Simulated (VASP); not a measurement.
Given:

```yaml
crystal:
  lattice:
    - [1.82500, -3.16099, 0.00000]
    - [1.82500, 3.16099, 0.00000]
    - [0.00000, 0.00000, 5.90000]
  atoms:
    - { symbol: Sn, position: [0.00000, 0.00000, 0.00000] }
    - { symbol: S, position: [0.33333, 0.66667, 0.25000] }
    - { symbol: S, position: [0.66667, 0.33333, 0.75000] }
```

The numbers are results of PBE GGA, VASP's PBE PAW potentials (set 64) (plane waves; VASP), not measurements. Numerical set-up: 520 eV cut-off, 8×8×4 Γ-centred mesh, Gaussian smearing of 0.050 eV, potentials Sn_d S.

**Question.** Give the stress tensor in GPa (positive for a compressed cell).

**Answer.** 
```
3.31  0.00  0.00
0.00  3.31  0.00
0.00  0.00  2.89
```
The pressure is its mean diagonal, 3.17 GPa.

The compound is SnS2 in the 1T layered structure. The cell was not relaxed at this level. The run is one of a series of settings (ENCUT = 520 against the base run), some of them coarse on purpose.
